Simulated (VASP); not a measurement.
All values below come from LDA (Ceperley-Alder, Perdew-Zunger), VASP's LDA PAW potentials (set 64) (plane waves; VASP).

Input for VASP

### POSCAR
```
PtAl2
1
    0.0000000000     2.9288542848     2.9288542848
    2.9288542848     0.0000000000     2.9288542848
    2.9288542848     2.9288542848     0.0000000000
Al Pt
2 1
Direct
  0.2500000000   0.2500000000   0.2500000000
  0.7500000000   0.7500000000   0.7500000000
  0.0000000000   0.0000000000   0.0000000000
```

**INCAR**
```
NELM = 100   ! most electronic steps
PSTRESS = 50   ! kbar
ALGO = Normal   ! blocked Davidson
SIGMA = 0.1   ! width (eV)
PREC = Accurate
ISMEAR = 1
EDIFFG = -0.02   ! ionic stop
LCHARG = .False.
IBRION = 2   ! conjugate gradients
ENCUT = 500   ! plane-wave cut-off (eV)
LWAVE = .False.
LASPH = .True.
NSW = 40
SYSTEM = PtAl2
ISIF = 3
EDIFF = 1E-6
LMAXMIX = 6   ! l cut-off of mixed one-centre charges
LREAL = .False.
```

KPOINTS:
```
Regular mesh
0
Gamma
  9 9 9
```

POTCAR, in this order: Al Pt (LDA.64 set). Program: vasp_std.

Energy and stress use the plane-wave basis of the starting cell. Unless said otherwise, spin-orbit coupling is left out, though it shifts the bands of the heavy elements here.

**Question.** What does the run give for the energy per atom (σ→0), volume per atom, band gap (on the k-mesh)?

**Answer.** 
energy per atom (σ→0): -6.195 eV/atom
band gap (on the k-mesh): none (metal, semimetal or under 0.01 eV)
volume per atom: 16.23 Å³/atom

**OSZICAR**
```
...
DAV:   2    -0.185966898382E+02    0.28229E+00   -0.14485E+00   924   0.130E+01    0.870E-01
DAV:   3    -0.185867559121E+02    0.99339E-02   -0.46714E-02   884   0.232E+00    0.442E-01
DAV:   4    -0.185845243233E+02    0.22316E-02   -0.66097E-03   900   0.469E-01    0.114E-01
DAV:   5    -0.185845002225E+02    0.24101E-04   -0.90421E-04   972   0.305E-01    0.686E-02
DAV:   6    -0.185844968314E+02    0.33911E-05   -0.13788E-04   920   0.116E-01    0.177E-02
DAV:   7    -0.185844991240E+02   -0.22926E-05   -0.36583E-06  1000   0.159E-02    0.352E-03
DAV:   8    -0.185844990119E+02    0.11209E-06   -0.74630E-07   500   0.739E-03
   3 F= -.17065245E+02 E0= -.17065511E+02  d E =-.254875E-01
```

The compound is PtAl2 in the fluorite structure. This run relaxes it under an external pressure of 5 GPa. Symmetry was kept, so distortions that lower it aren't found.
